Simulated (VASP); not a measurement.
# MgC2 (P4/nmm) in VASP: notebook, part 2 of 2

VASP 6.6.1.

## (3) Relaxation of the atoms, BLYP

INCAR

```
SYSTEM = MgC2
AGGAC = 1.0
AGGAX = 1.0
ALDAC = 0.0
ALDAX = 1.0
ALGO = Normal
EDIFF = 1E-7
EDIFFG = -0.01
ENCUT = 520
GGA = B5
IBRION = 2
ISIF = 2
ISMEAR = -5
LASPH = .True.
LCHARG = .False.
LREAL = .False.
LWAVE = .False.
NELM = 60
NSW = 40
PREC = Accurate
SIGMA = 0.05
```

KPOINTS

```
k-points
0
Gamma
  7 7 6
  0 0 0
```

POSCAR

```
MgC2
1.0
    3.6885233900      0.0000000000      0.0000000000
    0.0000000000      3.6885233900      0.0000000000
    0.0000000000      0.0000000000      4.2462982200
Mg C
2 4
Cartesian
    0.0000000000      1.8442616950      0.2093129055
    1.8442616950      0.0000000000      4.0369853145
    0.0000000000      0.0000000000      2.6062541528
    0.0000000000      0.0000000000      1.6400440672
    1.8442616950      1.8442616950      1.6400440672
    1.8442616950      1.8442616950      2.6062541528
```

Potentials or basis: VASP PAW PBE potentials, release 64 (Mg, C).

Started as:

```
$ cat potpaw_PBE.64/Mg/POTCAR potpaw_PBE.64/C/POTCAR > POTCAR
$ mpirun -np 1 vasp_std > vasp.out
```

OUTCAR:

```text
SYSTEM = MgC2
   EDIFF = 1E-7
   EDIFFG = -0.01
   ENCUT = 520
   GGA = B5
   IBRION = 2
   ISIF = 2
   ISMEAR = -5
   LASPH = .True.
   LREAL = .False.
   NELM = 60
   NSW = 40
   PREC = Accurate

 ion  position               nearest neighbor table
   1  0.000  0.500  0.049-   4 2.33   5 2.33   4 2.33   5 2.33   3 2.61   3 2.61   6 2.61   6 2.61
                             2 2.64   2 2.64   2 2.64   2 2.64
   2  0.500  0.000  0.951-   3 2.33   6 2.33   6 2.33   3 2.33   5 2.61   5 2.61   4 2.61   4 2.61
                             1 2.64   1 2.64   1 2.64   1 2.64
   3  0.000  0.000  0.614-   4 0.97   2 2.33   2 2.33   1 2.61   1 2.61
   4  0.000  0.000  0.386-   3 0.97   1 2.33   1 2.33   2 2.61   2 2.61
   5  0.500  0.500  0.386-   6 0.97   1 2.33   1 2.33   2 2.61   2 2.61
   6  0.500  0.500  0.614-   5 0.97   2 2.33   2 2.33   1 2.61   1 2.61

 -----------------------------------------------------------------------------
|                                                                             |
|           W    W    AA    RRRRR   N    N  II  N    N   GGGG   !!!           |
|           W    W   A  A   R    R  NN   N  II  NN   N  G    G  !!!           |
|           W    W  A    A  R    R  N N  N  II  N N  N  G       !!!           |
|           W WW W  AAAAAA  RRRRR   N  N N  II  N  N N  G  GGG   !            |
|           WW  WW  A    A  R   R   N   NN  II  N   NN  G    G                |
|           W    W  A    A  R    R  N    N  II  N    N   GGGG   !!!           |
|                                                                             |
|     The distance between some ions is very small. Please check the          |
|     nearest-neighbor list in the OUTCAR file.                               |
|     I HOPE YOU KNOW WHAT YOU ARE DOING!                                     |
|                                                                             |
 -----------------------------------------------------------------------------

  LATTYP: Found a simple tetragonal cell.
 ALAT       =     3.6885233900
 C/A-ratio  =     1.1512190031

  Lattice vectors:

 A1 = (   3.6885233900,   0.0000000000,   0.0000000000)
 A2 = (   0.0000000000,   3.6885233900,   0.0000000000)
 A3 = (   0.0000000000,   0.0000000000,   4.2462982200)

Analysis of symmetry for initial positions (statically):
=====================================================================
 Subroutine PRICEL returns:
 Original cell was already a primitive cell.

 Routine SETGRP: Setting up the symmetry group for a
 simple tetragonal supercell.
[... 294 lines left out ...]
  FREE ENERGIE OF THE ION-ELECTRON SYSTEM (eV)
  ---------------------------------------------------
  free  energy   TOTEN  =       -19.9551545143 eV

  energy  without entropy=      -19.9551545143  energy(sigma->0) =      -19.95515451

[... ionic steps 4 to 22 ...]

--------------------------------------- Ionic step       23  -------------------------------------------

 number of electron      20.0000000 magnetization

------------------------ aborting loop because EDIFF is reached ----------------------------------------
[... 75 lines left out ...]
--------------------------------------- Ionic step       25  -------------------------------------------

 number of electron      20.0000000 magnetization

 Free energy of the ion-electron system (eV)
  ---------------------------------------------------
  ext. energy  EPLUGINS =         0.00000000
  ---------------------------------------------------
  free energy    TOTEN  =       -28.97912269 eV

  energy without entropy =      -28.97912269  energy(sigma->0) =      -28.97912269

 E-fermi :   5.6717     XC(G=0): -10.4253

 val. band max:        5.7651490655   @ k =   0.1429   0.1429   0.1667
 cond. band min:       5.5529843777   @ k =   0.4286   0.2857   0.3333
 fundamental gap:     -0.2121646878
 Fermi energy:         5.6716512407

 k-point     1 :       0.0000    0.0000    0.0000
  band No.  band energies     occupation
      1     -10.0429      2.00000
      2      -6.6562      2.00000
      3      -1.8663      2.00000
      4      -1.6676      2.00000
      5       0.7239      2.00000
      6       0.7239      2.00000
      7       2.2698      2.00000
      8       2.6139      2.00000
      9       5.5933      2.00000
     10       5.5933      1.91130
     11       7.2587      0.00000
     12       7.2587      0.00000
     13      10.6183      0.00000
     14      12.1084      0.00000
[... 377 lines left out ...]
      1      -8.7111      2.00000
      2      -8.0066      2.00000
      3      -2.8724      2.00000
      4      -1.8402      2.00000
      5       1.4141      2.00000
      6       1.5703      2.00000
      7       2.4111      2.00000
      8       3.3912      2.00000
      9       4.2060      2.00000
     10       4.3394      2.00000
     11       7.3934     -0.09866
     12       7.5505      0.00000
     13       8.5024      0.00000
     14       8.6669      0.00000

 [... further k-points ...]

------------------------ aborting loop because EDIFF is reached ----------------------------------------

  FORCE on cell =-STRESS in cart. coord.  units (eV):
  Direction    XX          YY          ZZ          XY          YZ          ZX
  --------------------------------------------------------------------------------------
  -------------------------------------------------------------------------------------
  Total       10.4932598     10.4932598      1.7293055      0.0000000     -0.0000000      0.0000000
  in kB      291.0083374    291.0083374     47.9586255      0.0000000     -0.0000000      0.0000000
  external PRESSURE =     209.9917668 kB  Pullay stress =       0.0000000 kB
[... 21 lines left out ...]
  FREE ENERGIE OF THE ION-ELECTRON SYSTEM (eV)
  ---------------------------------------------------
  free  energy   TOTEN  =       -28.9791226883 eV

  energy  without entropy=      -28.9791226883  energy(sigma->0) =      -28.97912269

 reached required accuracy - stopping structural energy minimisation
```

CONTCAR:

```text
MgC2
   1.00000000000000
     3.6885233899999998    0.0000000000000000    0.0000000000000000
     0.0000000000000000    3.6885233899999998    0.0000000000000000
     0.0000000000000000    0.0000000000000000    4.2462982199999999
  Mg              C
     2     4
Direct
     0.0000000000000000    0.5000000000000000    0.9997220244037331
     0.5000000000000000    0.0000000000000000    0.0002779755962667
     0.0000000000000000    0.0000000000000000    0.3480257468556785
     0.0000000000000000    0.0000000000000000    0.6519742531443214
     0.5000000000000000    0.5000000000000000    0.6519742531443213
     0.5000000000000000    0.5000000000000000    0.3480257468556784

  0.00000000E+00  0.00000000E+00  0.00000000E+00
  0.00000000E+00  0.00000000E+00  0.00000000E+00
  0.00000000E+00  0.00000000E+00  0.00000000E+00
  0.00000000E+00  0.00000000E+00  0.00000000E+00
  0.00000000E+00  0.00000000E+00  0.00000000E+00
  0.00000000E+00  0.00000000E+00  0.00000000E+00
```

It took 11 min on 1 thread of Intel Xeon Platinum 8488C (Sapphire Rapids), shared host; peak memory 0.18 GiB.

Results:

| Item | Value |
| --- | --- |
| Free energy | -28.9791 eV |
| Energy gained by relaxing | 1967.1 meV/atom |
| Ionic steps | 25 |
| Pressure after relaxing | 21.0 GPa |
| Largest force after relaxing | 0.006 eV/Å |
| Band gap on the k mesh | none (metal or under the smearing width) |

Forces in eV/Å, atoms in the order of the input:
```
Mg   0.000  0.000  0.002
Mg   0.000  0.000 -0.002
C    0.000  0.000 -0.006
C    0.000  0.000  0.006
C    0.000  0.000  0.006
C    0.000  0.000 -0.006
```

The path:
```
step  energy change (eV)  largest force (eV/Å)  pressure (GPa)
   1              0.0000               53.2348          116.59
   2             -2.6623                1.1845           41.25
   3             -2.7784                1.2828           38.24
   4             -2.9330                1.3340           36.71
   5             -3.1327                1.5219           34.61
   6             -3.4263                2.1242           30.76
   7             -4.1838                3.3683           23.86
   8             -6.7515                5.8763           11.00
   9            -11.7877                0.1494           21.85
  10            -11.7754                0.9022           19.46
  11            -11.4670                4.3992           33.08
  12            -11.7898                0.1359           21.50
  13            -11.7898                0.1354           21.55
  14            -11.7925                0.1195           21.26
  15            -11.7957                0.1876           20.83
  16            -11.7989                0.4690           20.06
  17            -11.7981                0.3840           20.28
  18            -11.7983                0.3732           20.30
  19            -11.7989                0.3404           20.36
  20            -11.8000                0.2737           20.48
  21            -11.8019                0.1361           20.73
  22            -11.8018                0.1511           21.30
  23            -11.8023                0.0295           21.05
  24            -11.8023                0.0236           21.04
  25            -11.8024                0.0062           21.00
```

Final structure:
```xyz
6
Lattice="3.6885 0.0000 0.0000 0.0000 3.6885 0.0000 0.0000 0.0000 4.2463" Properties=species:S:1:pos:R:3 pbc="T T T"
Mg    0.0000    1.8443    4.2451
Mg    1.8443    0.0000    0.0012
C     0.0000    0.0000    1.4778
C     0.0000    0.0000    2.7685
C     1.8443    1.8443    2.7685
C     1.8443    1.8443    1.4778
```

Levels at points of the mesh, in eV from the Fermi level:
```
           k point  band 7  band 8  band 9  band 10  band 11  band 12  band 13  band 14
(0.00, 0.00, 0.00)   -3.40   -3.06   -0.08    -0.08     1.59     1.59     4.95     6.44
(0.00, 0.00, 0.50)   -3.56   -0.61   -0.16    -0.16     0.06     0.06     5.54     6.14
```

Caveat: the standard files for N, O and F lose accuracy on very short bonds; the PAW data sets were made with another functional, which shifts forces and pressure a little; tetrahedron occupations give inexact forces and stress in metals.

## (4) For comparison

An earlier run on the cell as given: functional PBE; potentials or basis VASP PAW PBE potentials, release 64 (Mg, C); cutoff 520 eV; k mesh 7 × 7 × 6; occupations fermi-dirac, width 0.05 eV; no spin polarisation.

- Pressure: 115.4 GPa
- Largest force: 54.410 eV/Å
- Band gap on the k mesh: none (metal or under the smearing width)

## (5) Overview

```csv
task,level,cell,smearing,gap on the mesh (eV),pressure (GPa),largest force (eV/Å)
relaxation of the atoms,RPBE,atoms relaxed,gaussian 0.05 eV,none,19.6,-
relaxation of the atoms,BLYP,atoms relaxed,tetrahedron,none,21.0,0.01
single point,PBE,as given,fermi-dirac 0.05 eV,none,115.4,54.41
```

Alike in all rows: potentials or basis VASP PAW PBE potentials, release 64 (Mg, C); no spin polarisation; k mesh 7 × 7 × 6; cutoff (eV) 520.

Caveats: the standard files for N, O and F lose accuracy on very short bonds; the PAW data sets were made with another functional, which shifts forces and pressure a little (some runs); tetrahedron occupations give inexact forces and stress in metals (some runs); the pressure on the cell as given is tens of GPa (some runs); forces of over 1 eV/Å show positions far from the minimum, so gaps and moduli don't describe the material at rest (some runs).

Total energies depend on the potentials used, so only differences within one code and one set of settings carry meaning.
